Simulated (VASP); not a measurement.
VASP ran on this input.

**INCAR**
```
SYSTEM = RuAl
PREC = Accurate
ENCUT = 400
EDIFF = 1E-6
NELM = 100
ALGO = Normal
LREAL = .FALSE.
LASPH = .TRUE.
ISMEAR = 1
SIGMA = 0.1
GGA = PE
LMAXMIX = 4
LWAVE = .FALSE.
LCHARG = .FALSE.
ISIF = 2
IBRION = 2
NSW = 0
EDIFFG = -0.01
```

### KPOINTS
```
Automatic mesh
0
Gamma
9 9 9
0 0 0
```

**POSCAR**
```
RuAl
1
    3.0498000000     0.0000000000     0.0000000000
    0.0000000000     3.0498000000     0.0000000000
    0.0000000000     0.0000000000     3.0498000000
Al Ru
1 1
Direct
  0.5393468424   0.5163945177   0.5000000000
  0.0000000000   0.0000000000   0.0000000000
```

POTCAR, in this order: Al Ru_pv (PBE.64 set). Program: vasp_std.

What happens when VASP runs on this input?

There is a fault: NSW = 0, so the ions never move. The run ends without an error. Against the sound run, the energy per atom (σ→0) rises by 0.026 eV/atom; the pressure goes up by 1.10 GPa; the largest force increases by 0.802 eV/Å.

**standard output**
```
 POSCAR found type information on POSCAR AlRu
 POSCAR found :  2 types and       2 ions
 Reading from existing POTCAR
 Reading from existing POTCAR
 LDA part: xc-table for (Slater+PW92), standard interpolation
 POSCAR, INCAR and KPOINTS ok, starting setup
 WAVECAR not read
 entering main loop
       N       E                     dE             d eps       ncg     rms          rms(c)
DAV:   1     0.833151694541E+02    0.83315E+02   -0.83219E+03  5408   0.106E+03
DAV:   2    -0.131547438732E+02   -0.96470E+02   -0.92660E+02  5476   0.296E+02
DAV:   3    -0.148247441277E+02   -0.16700E+01   -0.16306E+01  5836   0.398E+01
DAV:   4    -0.148426885890E+02   -0.17944E-01   -0.17940E-01  5840   0.408E+00
DAV:   5    -0.148431135329E+02   -0.42494E-03   -0.42493E-03  6100   0.531E-01    0.108E+01
DAV:   6    -0.142769402567E+02    0.56617E+00   -0.38034E+00  5188   0.219E+01    0.237E+00
DAV:   7    -0.141826374244E+02    0.94303E-01   -0.37608E-01  5188   0.704E+00    0.183E+00
DAV:   8    -0.141660459072E+02    0.16592E-01   -0.28261E-02  5520   0.184E+00    0.224E-01
DAV:   9    -0.141655970727E+02    0.44883E-03   -0.11985E-03  5548   0.366E-01    0.130E-01
DAV:  10    -0.141655807920E+02    0.16281E-04   -0.10242E-04  5700   0.112E-01    0.178E-02
DAV:  11    -0.141655791874E+02    0.16046E-05   -0.13122E-05  5616   0.468E-02    0.125E-02
DAV:  12    -0.141655790879E+02    0.99589E-07   -0.55178E-07  2980   0.982E-03
   1 F= -.14165579E+02 E0= -.14165350E+02  d E =-.687868E-03
```

**OUTCAR**
```
------------------------ aborting loop because EDIFF is reached ----------------------------------------
  FORCE on cell =-STRESS in cart. coord.  units (eV):
  Direction    XX          YY          ZZ          XY          YZ          ZX
  --------------------------------------------------------------------------------------
  Total       -1.4999136     -1.3607730     -1.3299881      0.1353438      0.0000000      0.0000000
  in kB      -84.7154754    -76.8567827    -75.1180432      7.6442470      0.0000000      0.0000000
  external PRESSURE =     -78.8967671 kB  Pullay stress =       0.0000000 kB
  volume of cell :       28.37
      direct lattice vectors                 reciprocal lattice vectors
     3.049800000  0.000000000  0.000000000     0.327890353  0.000000000  0.000000000
     0.000000000  3.049800000  0.000000000     0.000000000  0.327890353  0.000000000
     0.000000000  0.000000000  3.049800000     0.000000000  0.000000000  0.327890353
 POSITION                                       TOTAL-FORCE (eV/Angst)
 -----------------------------------------------------------------------------------
      1.64490      1.57490      1.52490        -0.741127     -0.322255      0.000000
      0.00000      0.00000      0.00000         0.741127      0.322255      0.000000
 -----------------------------------------------------------------------------------
    total drift:                               -0.000000      0.000004      0.000000
  FREE ENERGIE OF THE ION-ELECTRON SYSTEM (eV)
  ---------------------------------------------------
  free  energy   TOTEN  =       -14.1655790879 eV

  energy  without entropy=      -14.1648912194  energy(sigma->0) =      -14.16534980
```
(Selected blocks of OUTCAR.)

To mend it, set NSW = 40.

The mended run (PBE GGA, plane waves, VASP's PBE PAW potentials (set 64)) converges, and its OSZICAR ends with
```
   5 F= -.14217925E+02 E0= -.14217620E+02  d E =-.229426E-04
```

The compound is RuAl in the CsCl type structure. The cell was not relaxed at this level, atoms are displaced from their ideal sites. The electron count is odd and the run is not spin-polarised, which forces a metal.
